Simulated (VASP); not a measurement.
# YGe2Ru2 (I4/mmm) in VASP: further runs

YGe2Ru2 is run at these levels: r2SCAN, r2SCAN+U; tasks: single point.

Everything below comes from runs of VASP 6.6.1. Logs are shortened: lines on timing, memory, paths and dates and some standing lists are left out, and cuts for length are marked.

## Step 1: The cell of the first run

Symmetry: I4/mmm, No. 139, tetragonal system. The conventional cell has a = 4.106 Å, b = 4.106 Å, c = 10.215 Å, α = 90.00°, β = 90.00°, γ = 90.00°. Within 4.2 Å of Y (site symmetry 4/mmm) lie 10 Ge at 3.16 to 3.86 Å and 8 Ru at 3.28 Å and 4 Y at 4.11 Å. Ge (site symmetry 4mm) has 4 Ru at 2.43 Å and 1 Ge at 2.49 Å and 4 Y at 3.16 Å within 3.2 Å. Ru (site symmetry -4m2) has 4 Ge at 2.43 Å and 4 Ru at 2.90 Å and 4 Y at 3.28 Å within 3.3 Å.

## Step 2: Single point, r2SCAN

POSCAR reads:

```
YGe2Ru2
1.0
    0.0000000000      4.1060380000      0.0000000000
    4.1060380000      0.0000000000      0.0000000000
    2.0530190000      2.0530190000     -5.1072790000
Y Ge Ru
1 2 2
Direct
    0.0000000000      0.0000000000      0.0000000000
    0.3780000000      0.3780000000      0.2440000000
    0.6220000000      0.6220000000      0.7560000000
    0.7500000000      0.2500000000      0.5000000000
    0.2500000000      0.7500000000      0.5000000000
```

INCAR.step1 reads:

```
SYSTEM = YGe2Ru2
ALGO = Normal ; EDIFF = 1E-4
ENCUT = 520 ; GGA = PE
ISMEAR = -5 ; LASPH = .TRUE.
LCHARG = .FALSE. ; LREAL = .FALSE.
LWAVE = .TRUE. ; NBANDS = 42
NELM = 80 ; PREC = Accurate
SIGMA = 0.1
```

INCAR.step2 reads:

```
SYSTEM = YGe2Ru2
ALGO = Normal ; EDIFF = 1E-7
ENCUT = 520 ; ISIF = 2
ISMEAR = -5 ; ISTART = 1
LASPH = .TRUE. ; LCHARG = .FALSE.
LMIXTAU = .TRUE. ; LREAL = .FALSE.
LWAVE = .FALSE. ; METAGGA = R2SCAN
NBANDS = 42 ; NELM = 80
PREC = Accurate ; SIGMA = 0.1
```

KPOINTS reads:

```
k-points
0
G
  5 5 5
  0 0 0
```

Potentials or basis: VASP PAW PBE potentials, release 64 (Y_sv, Ge_d, Ru_pv).

Launch:

```sh
cat potpaw_PBE.64/Y_sv/POTCAR potpaw_PBE.64/Ge_d/POTCAR potpaw_PBE.64/Ru_pv/POTCAR > POTCAR
cp INCAR.step1 INCAR
mpirun -np 1 vasp_std > vasp.out
cp INCAR.step2 INCAR
mpirun -np 1 vasp_std > vasp.out
```

OUTCAR:

```text
SYSTEM = YGe2Ru2
   EDIFF = 1E-7
   ENCUT = 520
   ISIF = 2
   ISMEAR = -5
   ISTART = 1
   LASPH = .TRUE.
   LREAL = .FALSE.
   METAGGA = R2SCAN
   NELM = 80
   PREC = Accurate

 ion  position               nearest neighbor table
   1  0.000  0.000  0.000-   3 3.16   3 3.16   3 3.16   2 3.16   3 3.16   2 3.16   2 3.16   2 3.16
                             5 3.28   4 3.28   5 3.28   4 3.28   4 3.28   5 3.28   5 3.28   4 3.28
   2  0.378  0.378  0.244-   4 2.43   5 2.43   5 2.43   4 2.43   3 2.49   1 3.16   1 3.16   1 3.16
                             1 3.16
   3  0.622  0.622  0.756-   5 2.43   4 2.43   4 2.43   5 2.43   2 2.49   1 3.16   1 3.16   1 3.16
                             1 3.16
   4  0.750  0.250  0.500-   2 2.43   2 2.43   3 2.43   3 2.43   5 2.90   5 2.90   5 2.90   5 2.90
                             1 3.28   1 3.28   1 3.28   1 3.28
   5  0.250  0.750  0.500-   2 2.43   2 2.43   3 2.43   3 2.43   4 2.90   4 2.90   4 2.90   4 2.90
                             1 3.28   1 3.28   1 3.28   1 3.28

  LATTYP: Found a body centered tetragonal cell.
 ALAT       =     4.1060380000
 C/A-ratio  =     2.4876920282

  Lattice vectors:

 A1 = (  -2.0530190000,   2.0530190000,   5.1072790000)
 A2 = (   2.0530190000,  -2.0530190000,   5.1072790000)
 A3 = (   2.0530190000,   2.0530190000,  -5.1072790000)

Analysis of symmetry for initial positions (statically):
=====================================================================
 Subroutine PRICEL returns:
 Original cell was already a primitive cell.

 Routine SETGRP: Setting up the symmetry group for a
 body centered tetragonal supercell.

 Subroutine GETGRP returns: Found 16 space group operations
 (whereof 16 operations were pure point group operations)
 out of a pool of 16 trial point group operations.

The static configuration has the point symmetry D_4h.

Analysis of symmetry for dynamics (positions and initial velocities):
=====================================================================
 Subroutine PRICEL returns:
 Original cell was already a primitive cell.

 Routine SETGRP: Setting up the symmetry group for a
 body centered tetragonal supercell.

 Subroutine GETGRP returns: Found 16 space group operations
 (whereof 16 operations were pure point group operations)
 out of a pool of 16 trial point group operations.

The dynamic configuration has the point symmetry D_4h.

 Subroutine INISYM returns: Found 16 space group operations
 (whereof 16 operations are pure point group operations),
 and found     1 'primitive' translations

[... 99 lines left out ...]
   IBRION =     -1    ionic relax: 0-MD 1-quasi-New 2-CG
   NFREE  =      0    steps in history (QN), initial steepest desc. (CG)
   ISIF   =      2    stress and relaxation
   ISYM   =      2    0-nonsym 1-usesym 2-fastsym
   POTIM  = 0.5000    time-step for ionic-motion
   TEBEG  =    0.0;   TEEND  =   0.0 temperature during run
   PSTRESS=    0.0 pullay stress
   NELECT =      67.0000    total number of electrons
   NUPDOWN=      -1.0000    fix difference up-down
   EMIN   =  10.00;   EMAX   =-10.00  energy-range for DOS
   EFERMI =   0.00;   METHOD = LEGACY
   ISMEAR =    -5;   SIGMA  =   0.10  broadening in eV -4-tet -1-fermi 0-gaus
   EFERMI_NEDOS =   21; number of points for ismear=-14 and -15
   IALGO  =     38    algorithm
   IMIX   =      4    mixing-type and parameters
     AMIX     =   0.40;   BMIX     =  1.00
     AMIX_MAG =   1.60;   BMIX_MAG =  1.00
  volume/ion in A,a.u.               =      17.22       116.21
  Fermi-wavevector in a.u.,A,eV,Ry     =   1.505756  2.845466 30.848504  2.267301
  Thomas-Fermi vector in A             =   2.616563
   LORBIT       =      0    0 simple, 1 ext, 2 COOP (PROOUT), +10 PAW based schemes
   METAGGA = R2SCAN    functional components
   LHFCALC =     F    Hartree Fock is set to
   AEXX    =    0.0000 exact exchange contribution
   IVDW    =     0    specifies the selected vdW correction
   LEPSILON=     F    determine dielectric tensor
   LRPA    =     F    only Hartree local field effects (RPA)
 non-spin polarized calculation
 Fermi weights with tetrahedron method with Bloechl corrections
  energy-cutoff  :      520.00
  volume of cell :       86.11
 maximum number of plane-waves:      2339
   NGX = 15   NGY = 15   NGZ = 21

 number of electron      67.0000001 magnetization

 Free energy of the ion-electron system (eV)
  ---------------------------------------------------
  ext. energy  EPLUGINS =         0.00000000
  ---------------------------------------------------
  free energy    TOTEN  =      -102.29892922 eV

  energy without entropy =     -102.29892922  energy(sigma->0) =     -102.29892922

 E-fermi :   8.1016     XC(G=0): -13.1305

 val. band max:        8.3936132109   @ k =   0.0000   0.0000   0.4000
 cond. band min:       8.0234359199   @ k =  -0.2000   0.2000   0.0000
 fundamental gap:     -0.3701772910
 Fermi energy:         8.1016285538

 k-point     1 :       0.0000    0.0000    0.0000
  band No.  band energies     occupation
      1     -36.2057      2.00000
      2     -35.5175      2.00000
      3     -35.5175      2.00000
      4     -35.3938      2.00000
      5     -35.3279      2.00000
      6     -35.2518      2.00000
[... 799 lines left out ...]
     41      12.0328      0.00000
     42      14.1022      0.00000

------------------------ aborting loop because EDIFF is reached ----------------------------------------

  FORCE on cell =-STRESS in cart. coord.  units (eV):
  Direction    XX          YY          ZZ          XY          YZ          ZX
  --------------------------------------------------------------------------------------
  -------------------------------------------------------------------------------------
  Total        2.6040535      2.6040535     -1.2550226      0.0000000      0.0000000     -0.0000000
  in kB       48.4534795     48.4534795    -23.3521364      0.0000000      0.0000000     -0.0000000
  external PRESSURE =      24.5182742 kB  Pullay stress =       0.0000000 kB

 VOLUME and BASIS-vectors are now :
 -----------------------------------------------------------------------------
  energy-cutoff  :      520.00
  volume of cell :       86.11
      direct lattice vectors                 reciprocal lattice vectors
     0.000000000  4.106038000  0.000000000     0.000000000  0.243543776  0.097899488
     4.106038000  0.000000000  0.000000000     0.243543776  0.000000000  0.097899488
     2.053019000  2.053019000 -5.107279000     0.000000000  0.000000000 -0.195798976

 POSITION                                       TOTAL-FORCE (eV/Angst)
 -----------------------------------------------------------------------------------
      0.00000      0.00000      0.00000         0.000000      0.000000      0.000000
      2.05302      2.05302     -1.24618        -0.000000     -0.000000     -0.859504
      4.10604      4.10604     -3.86110         0.000000      0.000000      0.859504
      2.05302      4.10604     -2.55364         0.000000     -0.000000     -0.000000
      4.10604      2.05302     -2.55364        -0.000000      0.000000      0.000000
 -----------------------------------------------------------------------------------
    total drift:                                0.000000     -0.000000     -0.000000

  FREE ENERGIE OF THE ION-ELECTRON SYSTEM (eV)
  ---------------------------------------------------
  free  energy   TOTEN  =      -102.2989292237 eV

  energy  without entropy=     -102.2989292237  energy(sigma->0) =     -102.29892922
```

OSZICAR.step1:

```text
N       E                     dE             d eps       ncg     rms          rms(c)
DAV:   1     0.761158665821E+03    0.76116E+03   -0.34681E+04  2018   0.364E+03
DAV:   2     0.630415347473E+02   -0.69812E+03   -0.67590E+03  1512   0.841E+02
DAV:   3    -0.329981021299E+02   -0.96040E+02   -0.93175E+02  1620   0.203E+02
DAV:   4    -0.386820045098E+02   -0.56839E+01   -0.56214E+01  2144   0.518E+01
DAV:   5    -0.389181282437E+02   -0.23612E+00   -0.23602E+00  2144   0.895E+00    0.293E+01
DAV:   6    -0.372198845333E+02    0.16982E+01   -0.35296E+00  1876   0.104E+01    0.176E+01
DAV:   7    -0.372084337960E+02    0.11451E-01   -0.30349E+00  2184   0.786E+00    0.125E+01
DAV:   8    -0.369545447304E+02    0.25389E+00   -0.12482E+00  1794   0.592E+00    0.583E+00
DAV:   9    -0.369359618163E+02    0.18583E-01   -0.17525E-01  2136   0.305E+00    0.201E+00
DAV:  10    -0.369353849835E+02    0.57683E-03   -0.14304E-02  2038   0.107E+00    0.176E-01
DAV:  11    -0.369353770396E+02    0.79439E-05   -0.87274E-04  2080   0.241E-01
   1 F= -.36935377E+02 E0= -.36935377E+02  d E =0.000000E+00
```

It took 2.4 min on 1 thread of Intel Xeon 6975P-C (Granite Rapids), shared host; peak memory 0.27 GiB.

What came out:

* Free energy: -102.2989 eV
* Pressure: 2.5 GPa
* Largest force: 0.860 eV/Å
* Band gap on the k mesh: zero (an odd number of electrons rules out a gap without spin polarisation)

Forces in eV/Å, atoms in the order of the input:
```
Y    0.000  0.000  0.000
Ge   0.000  0.000 -0.860
Ge   0.000  0.000  0.860
Ru   0.000  0.000  0.000
Ru   0.000  0.000  0.000
```

Stress tensor (GPa, compression positive):
```
 4.85  0.00  0.00
 0.00  4.85  0.00
 0.00  0.00 -2.34
```

Levels at points of the mesh, in eV from the Fermi level:
```
           k point  band 31  band 32  band 33  band 34  band 35  band 36
(0.00, 0.00, 0.00)    -0.93    -0.21    -0.21    -0.17     0.31     1.82
```

Caveat: the stress differs along the axes, from -2 to 5 GPa; the PAW data sets were made with another functional, which shifts forces and pressure a little; tetrahedron occupations give inexact forces and stress in metals.

## Step 3: Single point, r2SCAN+U

POSCAR is that of step 2.

INCAR.step1 reads:

```
SYSTEM = YGe2Ru2
ALGO = Normal ; EDIFF = 1E-4
ENCUT = 520 ; GGA = PE
ISMEAR = -5 ; LASPH = .True.
LCHARG = .False. ; LDAU = .True.
LDAUJ = 0 0 0 ; LDAUL = -1 -1 2
LDAUTYPE = 2 ; LDAUU = 0 0 1
LMAXMIX = 4 ; LREAL = .False.
LWAVE = .True. ; NBANDS = 42
NELM = 150 ; PREC = Accurate
SIGMA = 0.1
```

INCAR.step2 reads:

```
SYSTEM = YGe2Ru2
ALGO = Normal ; EDIFF = 1E-6
ENCUT = 520 ; ISIF = 2
ISMEAR = -5 ; ISTART = 1
LASPH = .True. ; LCHARG = .False.
LDAU = .True. ; LDAUJ = 0 0 0
LDAUL = -1 -1 2 ; LDAUPRINT = 1
LDAUTYPE = 2 ; LDAUU = 0 0 1
LMAXMIX = 4 ; LMIXTAU = .True.
LREAL = .False. ; LWAVE = .False.
METAGGA = R2SCAN ; NBANDS = 42
NELM = 150 ; PREC = Accurate
SIGMA = 0.1
```

KPOINTS reads:

```
k-points
0
Gamma
  5 5 5
  0 0 0
```

Potentials or basis: VASP PAW PBE potentials, release 64 (Y_sv, Ge_d, Ru_pv).

Launch:

```sh
cat potpaw_PBE.64/Y_sv/POTCAR potpaw_PBE.64/Ge_d/POTCAR potpaw_PBE.64/Ru_pv/POTCAR > POTCAR
cp INCAR.step1 INCAR
mpirun -np 1 vasp_std > vasp.out
cp INCAR.step2 INCAR
mpirun -np 1 vasp_std > vasp.out
```

Run time: 2.2 min. Hardware: 1 thread of Intel Xeon 6975P-C (Granite Rapids), shared host; peak memory 0.26 GiB.

The run converged. Its results:

* Free energy: -99.9777 eV
* Pressure: 2.1 GPa
* Largest force: 0.996 eV/Å
* Band gap on the k mesh: zero (an odd number of electrons rules out a gap without spin polarisation)

Forces in eV/Å, atoms in the order of the input:
```
Y    0.000  0.000  0.000
Ge   0.000  0.000 -0.996
Ge   0.000  0.000  0.996
Ru   0.000  0.000  0.000
Ru   0.000  0.000  0.000
```

Stress tensor (GPa, compression positive):
```
 4.76  0.00  0.00
 0.00  4.76  0.00
 0.00  0.00 -3.37
```

Levels at points of the mesh, in eV from the Fermi level:
| k point | band 29 | band 30 | band 31 | band 32 | band 33 | band 34 | band 35 | band 36 | band 37 | band 38 |
| --- | --- | --- | --- | --- | --- | --- | --- | --- | --- | --- |
| (0.00, 0.00, 0.00) | -1.59 | -0.94 | -0.92 | -0.19 | -0.19 | -0.15 | 0.24 | 1.94 | 2.99 | 3.09 |

Eigenvalues of the final occupation matrices:
```csv
site,spin,trace,eigenvalues
site 4 d,1,3.12,0.53 0.62 0.63 0.63 0.71
site 4 d,2,3.12,0.53 0.62 0.63 0.63 0.71
site 5 d,1,3.12,0.53 0.62 0.63 0.63 0.71
site 5 d,2,3.12,0.53 0.62 0.63 0.63 0.71
```

Caveat: the stress differs along the axes, from -3 to 5 GPa; the PAW data sets were made with another functional, which shifts forces and pressure a little; U without spin polarisation on a metal has little footing; the U is typed as a test and isn't derived for this compound; tetrahedron occupations give inexact forces and stress in metals.
